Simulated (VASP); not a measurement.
# LaSb (P-6m2) in VASP: notebook

Runs on LaSb. Level: PBEsol. Tasks: relaxation of shape and atoms at fixed volume, single point.

Everything below comes from runs of VASP 6.6.1. Logs are shortened: lines on timing, memory, paths and dates and some standing lists are left out, and cuts for length are marked.

### 1 The crystal as given

The structure is hexagonal, space group P-6m2 (No. 187). Conventional cell: a = 4.449 Å, b = 4.449 Å, c = 4.083 Å, α = 90.00°, β = 90.00°, γ = 120.00°. La (site symmetry -6m2) has 6 Sb at 3.28 Å as nearest neighbours. Sb (site symmetry -6m2) is surrounded by 6 La at 3.28 Å.

The cell comes from a database or a generator and needn't be the stable form of this composition.

### 2 Relaxation of shape and atoms at fixed volume, PBEsol

INCAR

```
SYSTEM = LaSb
PREC     = Accurate       ! precision mode
ENCUT    = 600            ! plane-wave cutoff, eV
EDIFF    = 1E-6           ! SCF threshold, eV
ISMEAR   = 0              ! smearing method
SIGMA    = 0.05           ! smearing width, eV
LREAL    = .False.        ! projectors in reciprocal space
LASPH    = .True.         ! aspherical terms in the spheres
NELM     = 60             ! most SCF steps
ALGO     = Normal         ! electronic algorithm
ISIF     = 4              ! what is computed and relaxed
LWAVE    = .False.        ! write WAVECAR
LCHARG   = .False.        ! write CHGCAR
GGA      = PS             ! functional
IBRION   = 2              ! ionic algorithm
NSW      = 60             ! ionic steps
EDIFFG   = -0.01          ! ionic threshold
```

KPOINTS

```
Automatic mesh
0
Gamma
  8 8 8
  0 0 0
```

POSCAR

```
LaSb
1.0
    4.4493372825      0.0000000000      0.0000000000
   -2.2246686413      3.8532391167      0.0000000000
    0.0000000000      0.0000000000      4.0831652863
La Sb
1 1
Direct
    0.0000000000      0.0000000000      0.0000000000
    0.6666666667      0.3333333333      0.5000000000
```

Potentials or basis: VASP PAW PBE potentials, release 64 (La, Sb).

Command:

```bash
$ cat potpaw_PBE.64/La/POTCAR potpaw_PBE.64/Sb/POTCAR > POTCAR
$ mpirun -np 1 vasp_std > vasp.out
```

OUTCAR:

```text
SYSTEM = LaSb
   PREC = Accurate
   ENCUT = 600
   EDIFF = 1E-6
   ISMEAR = 0
   LREAL = .False.
   LASPH = .True.
   NELM = 60
   ISIF = 4
   GGA = PS
   IBRION = 2
   NSW = 60
   EDIFFG = -0.01

 ion  position               nearest neighbor table
   1  0.000  0.000  0.000-   2 3.28   2 3.28   2 3.28   2 3.28   2 3.28   2 3.28
   2  0.667  0.333  0.500-   1 3.28   1 3.28   1 3.28   1 3.28   1 3.28   1 3.28

  LATTYP: Found a hexagonal cell.
 ALAT       =     4.4493372825
 C/A-ratio  =     0.9177019019

  Lattice vectors:

 A1 = (   4.4493372825,   0.0000000000,   0.0000000000)
 A2 = (  -2.2246686413,   3.8532391167,   0.0000000000)
 A3 = (   0.0000000000,   0.0000000000,   4.0831652863)

Analysis of symmetry for initial positions (statically):
=====================================================================
 Subroutine PRICEL returns:
 Original cell was already a primitive cell.

 Routine SETGRP: Setting up the symmetry group for a
 hexagonal supercell.

 Subroutine GETGRP returns: Found 12 space group operations
 (whereof 12 operations were pure point group operations)
 out of a pool of 24 trial point group operations.

The static configuration has the point symmetry D_3h.

Analysis of symmetry for dynamics (positions and initial velocities):
=====================================================================
 Subroutine PRICEL returns:
 Original cell was already a primitive cell.

 Routine SETGRP: Setting up the symmetry group for a
 hexagonal supercell.

 Subroutine GETGRP returns: Found 12 space group operations
 (whereof 12 operations were pure point group operations)
 out of a pool of 24 trial point group operations.

The dynamic configuration has the point symmetry D_3h.

 Subroutine INISYM returns: Found 12 space group operations
 (whereof 12 operations are pure point group operations),
 and found     1 'primitive' translations

----------------------------------------------------------------------------------------

                                     Primitive cell

  volume of cell :      70.0033

  direct lattice vectors                    reciprocal lattice vectors
     4.449337283  0.000000000  0.000000000     0.224752572  0.129760958  0.000000000
    -2.224668641  3.853239117  0.000000000     0.000000000  0.259521916  0.000000000
     0.000000000  0.000000000  4.083165286     0.000000000  0.000000000  0.244908038

  length of vectors
     4.449337283  4.449337283  4.083165286     0.259521916  0.259521916  0.244908038

  position of ions in fractional coordinates (direct lattice)
     0.000000000  0.000000000  0.000000000
     0.666666667  0.333333333  0.500000000

  ion indices of the primitive-cell ions
   primitive index   ion index
                 1           1
                 2           2

----------------------------------------------------------------------------------------

 KPOINTS: Automatic mesh

Automatic generation of k-mesh.
 Grid dimensions read from file:
 generate k-points for:    8    8    8

 Generating k-lattice:

  Cartesian coordinates                     Fractional coordinates (reciprocal lattice)
     0.028094072  0.016220120  0.000000000     0.125000000  0.000000000  0.000000000
     0.000000000  0.032440240  0.000000000     0.000000000  0.125000000  0.000000000
     0.000000000  0.000000000  0.030613505     0.000000000  0.000000000  0.125000000

  Length of vectors
     0.032440240  0.032440240  0.030613505

  Shift w.r.t. Gamma in fractional coordinates (k-lattice)
     0.000000000  0.000000000  0.000000000

 Subroutine IBZKPT returns following result:
 ===========================================

 Found     50 irreducible k-points:

 Following reciprocal coordinates:
            Coordinates               Weight
  0.000000  0.000000  0.000000      1.000000
  0.125000  0.000000  0.000000      6.000000
  0.250000  0.000000  0.000000      6.000000
  0.375000  0.000000  0.000000      6.000000
  0.500000  0.000000  0.000000      3.000000
  0.125000  0.125000  0.000000      6.000000
[... 16 lines left out ...]
  0.250000  0.000000  0.250000     12.000000
  0.375000  0.000000  0.250000     12.000000
 [... further k-points ...]
   k-points           NKPTS =     50   k-points in BZ     NKDIM =     50   number of bands    NBANDS=     12
   number of dos      NEDOS =    301   number of ions     NIONS =      2
   total plane-waves  NPLWV =  46656
   dimension x,y,z NGX =    36 NGY =   36 NGZ =   36
   dimension x,y,z NGXF=    72 NGYF=   72 NGZF=   72
   ions per type =               1   1
   NGX,Y,Z   is equivalent  to a cutoff of  13.45, 13.45, 14.66 a.u.
   NGXF,Y,Z  is equivalent  to a cutoff of  26.90, 26.90, 29.31 a.u.
 SYSTEM =  LaSb
   PREC   = accura    normal or accurate (medium, high low for compatibility)
   ISTART =      0    job   : 0-new  1-cont  2-samecut
   ICHARG =      2    charge: 1-file 2-atom 10-const
   ISPIN  =      1    spin polarized calculation?
   LNONCOLLINEAR =      F non collinear calculations
   LSORBIT =      F    spin-orbit coupling
   LASPH  =      T    aspherical Exc in radial PAW
   ENCUT  =  600.0 eV  44.10 Ry    6.64 a.u.   8.89  8.89  8.16*2*pi/ulx,y,z
   NELM   =     60;   NELMIN=  2; NELMDL= -5     # of ELM steps
   EDIFF  = 0.1E-05   stopping-criterion for ELM
   LREAL  =      F    real-space projection
   EDIFFG = -.1E-01   stopping-criterion for IOM
   NSW    =     60    number of steps for IOM
   IBRION =      2    ionic relax: 0-MD 1-quasi-New 2-CG
   NFREE  =      1    steps in history (QN), initial steepest desc. (CG)
   ISIF   =      4    stress and relaxation
   ISYM   =      2    0-nonsym 1-usesym 2-fastsym
   POTIM  = 0.5000    time-step for ionic-motion
   TEBEG  =    0.0;   TEEND  =   0.0 temperature during run
   PSTRESS=    0.0 pullay stress
   NELECT =      16.0000    total number of electrons
   NUPDOWN=      -1.0000    fix difference up-down
   EMIN   =  10.00;   EMAX   =-10.00  energy-range for DOS
   EFERMI =   0.00;   METHOD = LEGACY
   ISMEAR =     0;   SIGMA  =   0.05  broadening in eV -4-tet -1-fermi 0-gaus
   EFERMI_NEDOS =   21; number of points for ismear=-14 and -15
   IALGO  =     38    algorithm
   IMIX   =      4    mixing-type and parameters
     AMIX     =   0.40;   BMIX     =  1.00
     AMIX_MAG =   1.60;   BMIX_MAG =  1.00
  volume/ion in A,a.u.               =      35.00       236.20
  Fermi-wavevector in a.u.,A,eV,Ry     =   1.000942  1.891505 13.631461  1.001884
  Thomas-Fermi vector in A             =   2.133331
   LORBIT       =      0    0 simple, 1 ext, 2 COOP (PROOUT), +10 PAW based schemes
   GGA     = PS    functional components
   LHFCALC =     F    Hartree Fock is set to
   AEXX    =    0.0000 exact exchange contribution
   IVDW    =     0    specifies the selected vdW correction
   LEPSILON=     F    determine dielectric tensor
   LRPA    =     F    only Hartree local field effects (RPA)
 conjugate gradient relaxation of ions
 non-spin polarized calculation
 Gauss-broadening in eV      SIGMA  =   0.05
  energy-cutoff  :      600.00
  volume of cell :       70.00
 maximum number of plane-waves:      2368
 NGX is ok and might be reduce to    36
   NGX = 17   NGY = 17   NGZ = 17

--------------------------------------- Ionic step        1  -------------------------------------------

 number of electron      15.9999999 magnetization

 Free energy of the ion-electron system (eV)
  ---------------------------------------------------
  ext. energy  EPLUGINS =         0.00000000
  ---------------------------------------------------
  free energy    TOTEN  =       -11.94861028 eV

  energy without entropy =      -11.94813254  energy(sigma->0) =      -11.94837141

------------------------ aborting loop because EDIFF is reached ----------------------------------------

  FORCE on cell =-STRESS in cart. coord.  units (eV):
  Direction    XX          YY          ZZ          XY          YZ          ZX
  --------------------------------------------------------------------------------------
  -------------------------------------------------------------------------------------
  Total       -0.4226059     -0.4226059     -0.4735301      0.0000000      0.0000000      0.0000000
  in kB       -9.6722579     -9.6722579    -10.8377701      0.0000000      0.0000000      0.0000000
  external PRESSURE =     -10.0607620 kB  Pullay stress =       0.0000000 kB

 VOLUME and BASIS-vectors are now :
 -----------------------------------------------------------------------------
  energy-cutoff  :      600.00
  volume of cell :       70.00
      direct lattice vectors                 reciprocal lattice vectors
     4.449337283  0.000000000  0.000000000     0.224752572  0.129760958  0.000000000
    -2.224668641  3.853239117  0.000000000     0.000000000  0.259521916  0.000000000
     0.000000000  0.000000000  4.083165286     0.000000000  0.000000000  0.244908038

 POSITION                                       TOTAL-FORCE (eV/Angst)
 -----------------------------------------------------------------------------------
      0.00000      0.00000      0.00000        -0.000000      0.000000      0.000000
      2.22467      1.28441      2.04158         0.000000      0.000000      0.000000
 -----------------------------------------------------------------------------------
    total drift:                               -0.000000      0.000000     -0.000000

  FREE ENERGIE OF THE ION-ELECTRON SYSTEM (eV)
  ---------------------------------------------------
  free  energy   TOTEN  =       -11.9486102819 eV

  energy  without entropy=      -11.9481325409  energy(sigma->0) =      -11.94837141

--------------------------------------- Ionic step        2  -------------------------------------------

 number of electron      15.9999999 magnetization

 Free energy of the ion-electron system (eV)
  ---------------------------------------------------
  ext. energy  EPLUGINS =         0.00000000
  ---------------------------------------------------
  free energy    TOTEN  =       -11.94863878 eV

  energy without entropy =      -11.94814355  energy(sigma->0) =      -11.94839116

 E-fermi :   6.5429     XC(G=0):  -9.3768

 val. band max:        6.4778665292   @ k =   0.5000   0.0000   0.0000
 cond. band min:       6.5486605065   @ k =   0.1250   0.1250   0.0000
 fundamental gap:      0.0707939773
 Fermi energy:         6.5429392174

 k-point     1 :       0.0000    0.0000    0.0000
  band No.  band energies     occupation
      1     -26.1781      2.00000
      2      -9.8216      2.00000
      3      -9.8216      2.00000
      4      -9.6754      2.00000
      5      -2.4993      2.00000
      6       5.6264      2.00000
      7       5.6264      2.00000
      8       6.2806      2.00000
      9       7.0809      0.00000
     10       8.0437      0.00000
     11       8.4797      0.00000
     12       8.4798      0.00000

 k-point     2 :       0.1250    0.0000    0.0000
  band No.  band energies     occupation
      1     -26.1754      2.00000
      2      -9.8724      2.00000
      3      -9.8318      2.00000
      4      -9.6687      2.00000
      5      -2.3651      2.00000
      6       5.1483      2.00000
      7       5.7327      2.00000
      8       6.4307      1.99849
      9       6.8595      0.00000
     10       8.2336      0.00000
     11       8.4478      0.00000
     12       8.4675      0.00000
[... 316 lines left out ...]
 k-point    24 :       0.3750    0.0000    0.2500
  band No.  band energies     occupation
      1     -26.1499      2.00000
      2     -10.0528      2.00000
      3      -9.8519      2.00000
      4      -9.8479      2.00000
      5      -1.5362      2.00000
      6       3.9887      2.00000
      7       5.1969      2.00000
      8       5.6601      2.00000
      9       7.3687      0.00000
     10       8.3026      0.00000
     11       8.4380      0.00000
     12       8.6296      0.00000

 [... further k-points ...]
[... 5 lines left out ...]
  --------------------------------------------------------------------------------------
  -------------------------------------------------------------------------------------
  Total       -0.4274113     -0.4274113     -0.4465664      0.0000000     -0.0000000      0.0000000
  in kB       -9.7822404     -9.7822404    -10.2206462      0.0000000     -0.0000000      0.0000000
  external PRESSURE =      -9.9283757 kB  Pullay stress =       0.0000000 kB

 VOLUME and BASIS-vectors are now :
 -----------------------------------------------------------------------------
  energy-cutoff  :      600.00
  volume of cell :       70.00
      direct lattice vectors                 reciprocal lattice vectors
     4.451159825  0.000000000  0.000000000     0.224660547  0.129707827 -0.000000000
    -2.225579913  3.854817485 -0.000000000    -0.000000000  0.259415654 -0.000000000
     0.000000000  0.000000000  4.079822239    -0.000000000  0.000000000  0.245108718

 POSITION                                       TOTAL-FORCE (eV/Angst)
 -----------------------------------------------------------------------------------
      4.45116      0.00000      0.00000         0.000000      0.000000      0.000000
      2.22558      1.28494      2.03991        -0.000000     -0.000000      0.000000
 -----------------------------------------------------------------------------------
    total drift:                               -0.000000      0.000000     -0.000000

  FREE ENERGIE OF THE ION-ELECTRON SYSTEM (eV)
  ---------------------------------------------------
  free  energy   TOTEN  =       -11.9486387760 eV

  energy  without entropy=      -11.9481435485  energy(sigma->0) =      -11.94839116

 reached required accuracy - stopping structural energy minimisation
```

It took 54 s on 1 thread of Intel Xeon Platinum 8488C (Sapphire Rapids), shared host; peak memory 0.27 GiB.

Results:

| Property | Result |
| --- | --- |
| Free energy | -11.9486 eV |
| Energy gained by relaxing | 0.0 meV/atom |
| Ionic steps | 2 |
| Pressure after relaxing | -1.0 GPa |
| Band gap on the k mesh | none (metal or under the smearing width) |

Final structure:
```
La Sb
1.0
     4.45116    0.00000    0.00000
    -2.22558    3.85482    0.00000
     0.00000    0.00000    4.07982
La Sb
1 1
Direct
  0.00000 0.00000 0.00000
  0.66667 0.33333 0.50000
```

Caveat: the PAW data sets were made with another functional, which shifts forces and pressure a little. Spin-orbit coupling is left out, which matters for the levels of La, Sb.

### 3 Single point, PBEsol (strain e5 = -0.02, atoms carried along)

INCAR

```
  ALGO = Normal
  EDIFF = 1E-7
  ENCUT = 520
  GGA = PS
  ISIF = 2
  ISMEAR = 0
  LASPH = T
  LCHARG = F
  LREAL = F
  LWAVE = F
  NBANDS = 15
  NELM = 100
  PREC = Accurate
  SIGMA = 0.05
```

KPOINTS

```
k-points
0
Gamma
  8 8 8
```

POSCAR

```
LaSb
1.0
    4.4200644792      0.0000000000     -0.0442006448
   -2.2100322396      3.8278881254      0.0221003224
   -0.0405630158      0.0000000000      4.0563015791
La Sb
1 1
Direct
    0.0000000000      0.0000000000      0.0000000000
    0.6666666667      0.3333333333      0.5000000000
```

Potentials or basis: VASP PAW PBE potentials, release 64 (La, Sb).

Command:

```bash
$ cat potpaw_PBE.64/La/POTCAR potpaw_PBE.64/Sb/POTCAR > POTCAR
$ mpirun -np 1 vasp_std > vasp.out
```

OUTCAR:

```text
EDIFF = 1E-7
   ENCUT = 520
   GGA = PS
   ISIF = 2
   ISMEAR = 0
   LASPH = T
   LREAL = F
   NELM = 100
   PREC = Accurate

 ion  position               nearest neighbor table
   1  0.000  0.000  0.000-   2 3.23   2 3.23   2 3.26   2 3.26   2 3.29   2 3.29
   2  0.667  0.333  0.500-   1 3.23   1 3.23   1 3.26   1 3.26   1 3.29   1 3.29

  LATTYP: Found a base centered monoclinic cell.
 ALAT       =     4.4202854769
 B/A-ratio  =     1.7319642115
 C/A-ratio  =     0.9177019019
 COS(beta)  =    -0.0199980002

  Lattice vectors:

 A1 = (   2.2100322396,  -3.8278881254,  -0.0221003224)
 A2 = (   2.2100322396,   3.8278881254,  -0.0221003224)
 A3 = (  -0.0405630158,   0.0000000000,   4.0563015791)

Analysis of symmetry for initial positions (statically):
=====================================================================
 Subroutine PRICEL returns:
 Original cell was already a primitive cell.

 Routine SETGRP: Setting up the symmetry group for a
 base centered monoclinic supercell.

 Subroutine GETGRP returns: Found  2 space group operations
 (whereof  2 operations were pure point group operations)
 out of a pool of  4 trial point group operations.

[... 171 lines left out ...]
 k-point     1 :       0.0000    0.0000    0.0000
  band No.  band energies     occupation
      1     -25.9286      2.00000
      2      -9.5753      2.00000
      3      -9.5739      2.00000
      4      -9.4285      2.00000
      5      -2.3659      2.00000
      6       5.7983      2.00000
      7       5.7987      2.00000
      8       6.4367      2.00000
      9       7.2920      0.00000
     10       8.2697      0.00000
     11       8.7235      0.00000
     12       8.7248      0.00000
     13       8.8631      0.00000
     14       8.8638      0.00000
[... 401 lines left out ...]
      2      -9.7505      2.00000
      3      -9.6040      2.00000
      4      -9.4768      2.00000
      5      -1.7563      2.00000
      6       4.6180      2.00000
      7       5.9080      2.00000
      8       6.1421      2.00000
      9       7.1866      0.00000
     10       8.5337      0.00000
     11       8.6334      0.00000
     12       8.8101      0.00000
     13       8.8697      0.00000
     14       8.9016      0.00000
     15       9.0977      0.00000

 [... further k-points ...]
[... 5 lines left out ...]
  --------------------------------------------------------------------------------------
  -------------------------------------------------------------------------------------
  Total        0.0028664      0.0057922      0.0423325      0.0000000      0.0000000      0.1351363
  in kB        0.0669234      0.1352326      0.9883486      0.0000000      0.0000000      3.1550614
  external PRESSURE =       0.3968348 kB  Pullay stress =       0.0000000 kB

 VOLUME and BASIS-vectors are now :
 -----------------------------------------------------------------------------
  energy-cutoff  :      520.00
  volume of cell :       68.62
      direct lattice vectors                 reciprocal lattice vectors
     4.420064479  0.000000000 -0.044200645     0.226263670  0.130620327  0.002262637
    -2.210032240  3.827888125  0.022100322     0.000000000  0.261240655  0.000000000
    -0.040563016  0.000000000  4.056301579     0.002465546  0.000000000  0.246554648

 POSITION                                       TOTAL-FORCE (eV/Angst)
 -----------------------------------------------------------------------------------
      0.00000      0.00000      0.00000         0.000000     -0.005361      0.000000
      2.18975      1.27596      2.00605        -0.000000      0.005361     -0.000000
 -----------------------------------------------------------------------------------
    total drift:                               -0.000000      0.000295      0.000000

  FREE ENERGIE OF THE ION-ELECTRON SYSTEM (eV)
  ---------------------------------------------------
  free  energy   TOTEN  =       -11.9513030818 eV

  energy  without entropy=      -11.9508283803  energy(sigma->0) =      -11.95106573
```

It took 2.1 min on 1 thread of Intel Xeon Platinum 8488C (Sapphire Rapids), shared host; peak memory 0.35 GiB.

What came out:

* Free energy: -11.9513 eV
* Pressure: 0.0 GPa
* Largest force: 0.005 eV/Å
* Band gap on the k mesh: none (metal or under the smearing width)

Forces in eV/Å, atoms in the order of the input:
```
La   0.000 -0.005  0.000
Sb   0.000  0.005  0.000
```

Caveat: the PAW data sets were made with another functional, which shifts forces and pressure a little. Spin-orbit coupling is left out, which matters for the levels of La, Sb.
